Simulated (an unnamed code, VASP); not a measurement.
**H2S in two plane-wave programs**

One calculation is typed for both programs; each brings its own data sets and cutoff. How far apart do they land?

Main program and level: unnamed code; plane waves, with VASP 6.6.1 beside it; single point at r2SCAN with rVV10.

## 1. Starting point

The cell holds 3 atoms: 1 S and 2 H. Cell: a = 10.000 Å, b = 12.500 Å, c = 12.000 Å, α = 90.0°, β = 90.0°, γ = 90.0°. Vacuum lies along a, b and c.

## 2. The unnamed code: single point, r2SCAN with rVV10

The unnamed code runs on its default PAW (the set named soft_2) files.

A single point gives forces, pressure and levels at one fixed geometry, so differences don't come from the geometry; what else differs is listed under the comparison.

File input.yaml:

```yaml
crystal:
  lattice:
    - [10.0, 0.0, 0.0]
    - [0.0, 12.5, 0.0]
    - [0.0, 0.0, 12.0]
  atoms:
    - { symbol: S, position: [0.5000000023, 0.500000029, 0.539493238] }
    - { symbol: H, position: [0.4999999952, 0.5774137227, 0.461103406] }
    - { symbol: H, position: [0.5000000025, 0.4225862483, 0.461103356] }
hamiltonian:
  xc: r2scan
  pseudopotentials: { kind: paw }
  dispersion: rvv10
kpoints:
  mp_grid: { grid: [1, 1, 1] }
scf:
  occupations: { method: gaussian, width: 0.01 }
  n_extra_bands: 4
output:
  forces: true
  eigenvalues: true
```

Run with:

```bash
> dft run input.yaml --threads 2 --pin off --max-ram 4608MiB --backend cpu --events-out ev --progress --plain --runs-dir out
```

Numbers of over 12 decimals in the logs are rounded to 6 here.

The log of the run:

```text
scf.n_extra_bands = 4 over 4 filled bands (N_el = 8.0): the run solves 8 bands
Engine: dft, aarch64-unknown-linux-gnu
Pseudopotentials: kind: paw
Pseudopotential: S, paw, valence charge 6, recommended cutoff 500 eV (meta_gga), S.paw
Pseudopotential: H, paw, valence charge 1, recommended cutoff 500 eV (meta_gga), H.paw
Functional definition: r2SCAN+rVV10
  parameter k0 = 0.174
  parameter k1 = 0.065
  parameter a1 = 4.9479
  exchange = r2scan_x(k0 = k0, k1 = k1, a1 = a1)
  correlation = r2scan_c + rvv10(11.95, 0.0093)
Crystal: 3 atoms, lattice volume = 1500.000 Å³
Basis set: ecut = 500 eV, 38131 PW (Γ), exchange–correlation on 360×432×400 points (64 copies of the dense FFT grid, shifted against one another)
Bands: 8, of which v1, the nominal top of the filled ones, is band 4 counted from 1 (3 counted from 0)
Symmetry: 4 space group operations
Space group: Pmm2 (ITA 25), of the structure as read, at distance tolerance 1.1e-4 Å
k-points: 1
Non-local potential: S, projectors of the file, l = 0: 2, l = 1: 2, l = 2: 2
Non-local potential: H, projectors of the file, l = 0: 2, l = 1: 1
PAW form: soft (Blöchl's): semilocal exchange-correlation on the pseudo side does not see the compensation charge
rVV10 density: all electrons in the spheres
PAW frozen core: S, regenerated for the run's functional (the file was generated under x = pbe(κ = 0.804, μ = 0.219515), c = pbe(β = 0.066725))
PAW one-centre angular grid: S, 302 points (default); XC on 160 Gauss nodes
PAW one-centre angular grid: H, 302 points (default); XC on 160 Gauss nodes
Initial density: superposition of atomic densities (neutral atoms: chi_scale 0, normalization atom), corrected by the library's trained network
Initial wavefunctions: pseudopotential atomic-orbital guess
Functional: x = r2scan, c = r2scan + rvv10(b = 11.95, C = 0.0093); τ floored in thin density (d = 2e-4 eV/Å³)
SCF iter   1: F=—  HF=-937.233773 eV  |F-HF|=—  |Δ(HF+E_count)|=         —  Δρ=7.77e-4  dr2=9.26e-3  dr2_τ=3.74e-2  ethr=1.77e-3  ⟨swp⟩=9.0  Hψ=96  notcnv=0
preconditioner: auto → Resta (q_TF=auto, 1.140 Å⁻¹)  ε∞=1.1  [insulator: Δε(μ)=5.878 eV  Ē_g=9.081 eV  σ=0.010 eV  W_gap=1.00  n_scr=34 (ndim 8)  ℏωp=2.3 eV  f_vac=0.873  D(μ)=0.00/eV (n_scr^D=0)  ε∞_Penn≈1.1  vacuum switching on, ρ_ref=6.0e-3 e/Å³]
SCF iter   2: F=—  HF=-937.202533 eV  |F-HF|=—  |Δ(HF+E_count)|=   3.12e-2  Δρ=3.94e-4  dr2=2.62e-3  dr2_τ=6.94e-5  ethr=1.16e-4  ⟨swp⟩=5.0  Hψ=33  notcnv=0
SCF iter   3: F=—  HF=-937.206948 eV  |F-HF|=—  |Δ(HF+E_count)|=   4.42e-3  Δρ=1.64e-4  dr2=8.33e-4  dr2_τ=2.75e-5  ethr=3.28e-5  ⟨swp⟩=6.0  Hψ=26  notcnv=0
SCF iter   4: F=—  HF=-937.207049 eV  |F-HF|=—  |Δ(HF+E_count)|=   1.01e-4  Δρ=3.78e-5  dr2=4.60e-5  dr2_τ=4.65e-7  ethr=1.04e-5  ⟨swp⟩=5.0  Hψ=23  notcnv=0
SCF iter   5: F=—  HF=-937.207055 eV  |F-HF|=—  |Δ(HF+E_count)|=   5.96e-6  Δρ=1.06e-5  dr2=2.04e-6  dr2_τ=1.13e-7  ethr=5.75e-7  ⟨swp⟩=4.0  Hψ=19  notcnv=0
SCF iter   6: F=—  HF=-937.207061 eV  |F-HF|=—  |Δ(HF+E_count)|=   5.75e-6  Δρ=3.35e-6  dr2=1.31e-7  dr2_τ=1.01e-8  ethr=2.55e-8  ⟨swp⟩=3.0  Hψ=16  notcnv=0
SCF iter   7: F=-937.207062 eV  HF=-937.207062 eV  |F-HF|=1.43e-8  |Δ(HF+E_count)|=   9.00e-7  Δρ=4.40e-7  dr2=2.14e-9  dr2_τ=1.62e-10  ethr=1.25e-9  ⟨swp⟩=16.0  Hψ=75  notcnv=0
SCF 1 converged in 7 iterations: F = -937.207062 eV  dr2 = 2.14e-9
  greatest PAW one-centre occupation: 0.877 electrons in one spin orbital (limit 2), on the S atom at site 0 (counted from 0), in its partial waves of l = 0
SCF converged after 7 iterations
Free energy (F): -937.207062 eV
Harris-Foulkes:  -937.207062 eV  (|F-HF|=1.43e-8)
Internal energy: -937.207062 eV  (E = F + TS)
E sigma→0 (E₀):  -937.207062 eV
Fermi energy:    -3.258171 eV
--- Per-component energies (eV) ---
  E_band       = -91.593683
  E_kinetic    = 131.868188
  E_local      = -674.807355  (includes V_loc(G=0)·N_el)
  E_nonlocal   = 31.693522
  E_hartree    = 269.057544
  E_xc         = -107.540247
  E_vxc        = -119.084591  (∫ρ·V_xc dr)
  E_paw        = -610.616494  (= ΣΔE_a)
  E_vpaw       = -6.532660  (= ΣTr[D̂ρ^β])
  E_aug_tail   = -0.000518  (compensation charges beyond the density's cutoff)
  E_vtau       = 7.154383  (kinetic-family band-sum trace: ∫τ·v_τ [+ j·A + Jᵃ·Aᵃ] dr)
  E_ewald      = 23.248065
  E_core_change = -0.109767  (= ΣΔE_core)
  E_smearing   = -0.000000  (= −TS)
  E_closure    = 0.000000  (closes the sum)
  Σ components = -937.207062   (vs F -937.207062, Δ=0.00e0)
--- Forces (eV/Å), atoms counted from 1 ---
  atom   1  S      0.00000000     0.00000000    -0.32705087
  atom   2  H      0.00000000    -0.15652652     0.16353636
  atom   3  H      0.00000000     0.15652652     0.16353636
  max |Σ_I F_I| component: 2.18e-5 eV/Å
--- Band table (eV) ---
  k-point 0: bands = ["-19.1139", "-11.1568", "-9.2014", "-6.3247", "-0.1917", "-0.0852", "0.6914", "1.0314"]
```

Run time: 3.5 min. Hardware: 2 threads of Arm Neoverse N1, shared host; peak memory 3.6 GiB.

Reading the cycles: dr2 is the Hartree energy of the density residual (eV), the measure of convergence; HF is the Harris–Foulkes estimate of the energy, which meets the free energy F at convergence.

## 3. VASP: single point, r2SCAN with rVV10

The same cell, functional, mesh and smearing now go to VASP, with its own data sets and cutoff.

Lines of VASP's logs that name or quote its potential files are left out.

File INCAR:

```
SYSTEM = H2S
PREC = Normal
ENCUT = 400
EDIFF = 1E-05
NELM = 120
ISMEAR = 0
SIGMA = 0.01
LREAL = Auto
ALGO = Normal
METAGGA = R2SCAN
LUSE_VDW = .TRUE.
IVDW_NL = 2
BPARAM = 11.95
CPARAM = 0.0093
LASPH = .TRUE.
NBANDS = 10
LORBIT = 11
LWAVE = .FALSE.
LCHARG = .FALSE.
NCORE = 4
ISYM = 0
```

File POSCAR:

```
H2S
1.0
   10.0000000000      0.0000000000      0.0000000000
    0.0000000000     12.5000000000      0.0000000000
    0.0000000000      0.0000000000     12.0000000000
S H
1 2
Direct
    0.5000000023      0.5000000290      0.5394932380
    0.4999999952      0.5774137227      0.4611034060
    0.5000000025      0.4225862483      0.4611033560
```

File KPOINTS:

```
Automatic mesh
0
Gamma
1 1 1
0 0 0
```

The projector-augmented-wave data sets are S and H (PBE family, release 64).

Run with:

```bash
> mpirun -np 4 vasp_gam
```

The log of the run:

```text
[banner, memory and clock lines left out]
running    4 mpi-ranks, on    1 nodes
 distrk:  each k-point on    4 cores,    1 groups
 distr:  one band on    4 cores,    1 groups

 POSCAR found type information on POSCAR S H
 POSCAR found :  2 types and       3 ions
|                                                                             |
|               ----> ADVICE to this user running VASP <----                  |
|                                                                             |
|     You have switched on vdW-DFT.                                           |
|     This routine was written and supplied by Jiri Klimes. We recommend      |
|     that you carefully read and cite the following publications:            |
|       J. Klimes, D.R. Bowler, A. Michelides                                 |
|          J. Phys.: Cond Matt. 22 022201 (2010)                              |
|       J. Klimes, D.R. Bowler, A. Michelides                                 |
|          Phys. Rev. B. 83, 195131 (2011)                                    |
|     and references therein.                                                 |
|                                                                             |

|                                                                             |
|               ----> ADVICE to this user running VASP <----                  |
|                                                                             |
|     You have a (more or less) 'small supercell' and for smaller cells       |
|     it is recommended to use the reciprocal-space projection scheme!        |
|     The real-space optimization is not efficient for small cells and it     |
|     is also less accurate ...                                               |
|     Therefore, set LREAL=.FALSE. in the INCAR file.                         |
|                                                                             |

|                                                                             |
|               ----> ADVICE to this user running VASP <----                  |
|                                                                             |
|     You enforced a specific xc type in the INCAR file but a different       |
|     [... a line on the potential file left out ...]
|     I HOPE YOU KNOW WHAT YOU ARE DOING!                                     |
|                                                                             |

 LDA part: xc-table for (None), standard interpolation
 POSCAR, INCAR and KPOINTS ok, starting setup
 FFT: planning ... GRIDC
 FFT: planning ... GRID_SOFT
 FFT: planning ... GRID
 WAVECAR not read
 entering main loop
       N       E                     dE             d eps       ncg     rms          rms(c)
Total rVV10 correction in eV:      0.3497840     8.4651920
DAV:   1     0.646412777632E+02    0.64641E+02   -0.12985E+03    20   0.292E+02
DAV:   2     0.931445866207E+01   -0.55327E+02   -0.54729E+02    38   0.470E+01
DAV:   3    -0.161442289283E+02   -0.25459E+02   -0.25427E+02    30   0.568E+01
DAV:   4    -0.168265884242E+02   -0.68236E+00   -0.68235E+00    32   0.127E+01
DAV:   5    -0.168278321483E+02   -0.12437E-02   -0.12437E-02    32   0.602E-01    0.106E+01
Total rVV10 correction in eV:      0.3507590     8.4667685
DAV:   6    -0.149711484543E+02    0.18567E+01   -0.59536E-01    30   0.410E+00    0.724E+00
Total rVV10 correction in eV:      0.3526779     8.4692787
DAV:   7    -0.148357990409E+02    0.13535E+00   -0.46391E-01    30   0.348E+00    0.755E-01
Total rVV10 correction in eV:      0.3526218     8.4708584
DAV:   8    -0.148397663288E+02   -0.39673E-02   -0.41728E-02    20   0.132E+00    0.935E-01
Total rVV10 correction in eV:      0.3527479     8.4716560
DAV:   9    -0.148424010371E+02   -0.26347E-02   -0.30643E-03    28   0.435E-01    0.334E-01
Total rVV10 correction in eV:      0.3527878     8.4721782
DAV:  10    -0.148476336728E+02   -0.52326E-02   -0.11614E-03    20   0.305E-01    0.356E-01
Total rVV10 correction in eV:      0.3530913     8.4752937
DAV:  11    -0.148588580861E+02   -0.11224E-01   -0.10656E-02    28   0.683E-01    0.104E-01
Total rVV10 correction in eV:      0.3531876     8.4741693
DAV:  12    -0.148617311369E+02   -0.28731E-02   -0.28149E-03    20   0.369E-01    0.105E-01
Total rVV10 correction in eV:      0.3532643     8.4733875
DAV:  13    -0.148628161339E+02   -0.10850E-02   -0.88393E-04    20   0.230E-01    0.106E-01
Total rVV10 correction in eV:      0.3532486     8.4693966
DAV:  14    -0.148642500312E+02   -0.14339E-02   -0.11441E-03    20   0.296E-01    0.199E-02
Total rVV10 correction in eV:      0.3532409     8.4685612
DAV:  15    -0.148646023979E+02   -0.35237E-03   -0.15266E-04    20   0.107E-01    0.781E-03
Total rVV10 correction in eV:      0.3532249     8.4672219
DAV:  16    -0.148648839569E+02   -0.28156E-03   -0.60839E-05    20   0.779E-02    0.817E-03
Total rVV10 correction in eV:      0.3532195     8.4664946
DAV:  17    -0.148650170790E+02   -0.13312E-03   -0.28981E-05    20   0.483E-02    0.999E-03
Total rVV10 correction in eV:      0.3532043     8.4656992
DAV:  18    -0.148651418615E+02   -0.12478E-03   -0.13202E-05    28   0.374E-02    0.250E-03
Total rVV10 correction in eV:      0.3532017     8.4655935
DAV:  19    -0.148651503539E+02   -0.84925E-05   -0.73749E-07    40   0.105E-02
Total rVV10 correction in eV:      0.3531936     8.4652755
Total rVV10 correction in eV:      0.3531965     8.4654243
   1 F= -.14865150E+02 E0= -.14865150E+02  d E =-.577434E-48
```

OUTCAR, selected parts (step 3):

```text
ion  position               nearest neighbor table
   1  0.500  0.500  0.539-   2 1.35   3 1.35
   2  0.500  0.577  0.461-   1 1.35
   3  0.500  0.423  0.461-   1 1.35

 Found      1 irreducible k-points:

   k-points           NKPTS =      1   k-points in BZ     NKDIM =      1   number of bands    NBANDS=     10

   dimension x,y,z NGX =    50 NGY =   64 NGZ =   60
   dimension x,y,z NGXF=   100 NGYF=  128 NGZF=  120

   ENCUT  =  400.0 eV  29.40 Ry    5.42 a.u.  16.31 20.38 19.57*2*pi/ulx,y,z

   NELECT =       8.0000    total number of electrons

 k-points in reciprocal lattice and weights: Automatic mesh
   0.00000000  0.00000000  0.00000000       1.000

 average (electrostatic) potential at core
       1 -99.1945       2 -45.2392       3 -45.2389

 E-fermi :  -6.2498

 k-point     1 :       0.0000    0.0000    0.0000
  band No.  band energies     occupation
      1     -19.1050      2.00000
      2     -11.1505      2.00000
      3      -9.2406      2.00000
      4      -6.3527      2.00000
      5      -0.2324      0.00000
      6      -0.0845      0.00000
      7       0.6171      0.00000
      8       0.9614      0.00000
      9       1.0549      0.00000
    ...

  Total       -0.1074985     -0.4310820     -0.4653864      0.0000055      0.0001981     -0.0002184
  in kB       -0.1148211     -0.4604465     -0.4970877      0.0000058      0.0002116     -0.0002333
  external PRESSURE =      -0.3574518 kB  Pullay stress =       0.0000000 kB

  energy-cutoff  :      400.00
  volume of cell :     1500.00
      direct lattice vectors                 reciprocal lattice vectors
    10.000000000  0.000000000  0.000000000     0.100000000  0.000000000  0.000000000
     0.000000000 12.500000000  0.000000000     0.000000000  0.080000000  0.000000000
     0.000000000  0.000000000 12.000000000     0.000000000  0.000000000  0.083333333

 POSITION                                       TOTAL-FORCE (eV/Angst)
 -----------------------------------------------------------------------------------
      5.00000      6.25000      6.47392         0.000305     -0.000031     -0.360568
      5.00000      7.21767      5.53324        -0.000143     -0.163542      0.180263
      5.00000      5.28233      5.53324        -0.000162      0.163573      0.180305
 -----------------------------------------------------------------------------------
    total drift:                               -0.000618      0.000319     -0.011200

  FREE ENERGIE OF THE ION-ELECTRON SYSTEM (eV)
  ---------------------------------------------------
  free  energy   TOTEN  =       -14.8651503539 eV

  energy  without entropy=      -14.8651503539  energy(sigma->0) =      -14.86515035

 total charge
# of ion       s       p       d       tot
------------------------------------------
    1        1.324   2.457   0.000   3.781
    2        0.561   0.036   0.000   0.597
    3        0.561   0.036   0.000   0.597
--------------------------------------------------
tot          2.446   2.528   0.000   4.975
```

The run ends at a pressure of -0.04 GPa, with forces up to 0.36 eV/Å.

## 4. Differences

Known differences besides the PAW data sets themselves: VASP keeps PBE cores, the unnamed code makes them for the functional; the cutoff is 500 eV in the unnamed code and 400 eV in VASP (PREC = Normal, projectors in real space). Total energies have different zeros and are not compared.

The two programs side by side:

```csv
quantity,unnamed code,VASP,difference
gap on the k mesh (eV),6.133,6.120,+0.013
```

Forces (eV/Å; atoms numbered as in POSCAR):

| atom | unnamed code x, y, z | VASP x, y, z |
| --- | --- | --- |
| S1 | 0.000, 0.000, -0.327 | 0.000, 0.000, -0.361 |
| H2 | 0.000, -0.157, 0.164 | 0.000, -0.164, 0.180 |
| H3 | 0.000, 0.157, 0.164 | 0.000, 0.164, 0.180 |

The forces differ by 14 meV/Å r.m.s., which is 8.5 % of the r.m.s. force of 0.17 eV/Å (both taken over all components).

## 5. Further runs

The difference is large enough to ask for its cause, so further runs change the set-up of one program at a time, as the table lists.

| run | r.m.s. force difference (meV/Å) |
| --- | --- |
| as above | 14 |
| cores kept as stored, as VASP does | 9.3 |

The further unnamed-code run took 3.9 min on 2 threads of Arm Neoverse N1, shared host.

## 6. Results

* r.m.s. force difference (single point, r2SCAN with rVV10): 14 meV/Å

In words: The r.m.s. force difference is 14 meV/Å (single point, r2SCAN with rVV10), beyond the 12 meV/Å picked in this series as the mark of a large difference. For single point, r2SCAN with rVV10: cores kept as stored, as VASP does cuts the r.m.s. force difference from 14 to 9.3 meV/Å; whether that points to the cause isn't shown, since only the unnamed code's side was varied. 2 further runs on this material are not shown. Differences of this kind measure data sets and numerical settings, not the functional's error against experiment.

[Lines on the potential files, build, host, timing and source positions are cut from VASP's logs without a mark.]

[Logs are printed without paths, hosts, clocks, repeated set-up lines and the standing remarks that a program may print on its own settings, such as how far it seeks lower states.]

[Hosts, paths, dates, database ids (printed as entryN), source tags and the programs' standing remarks are cut or masked in the printed files.]
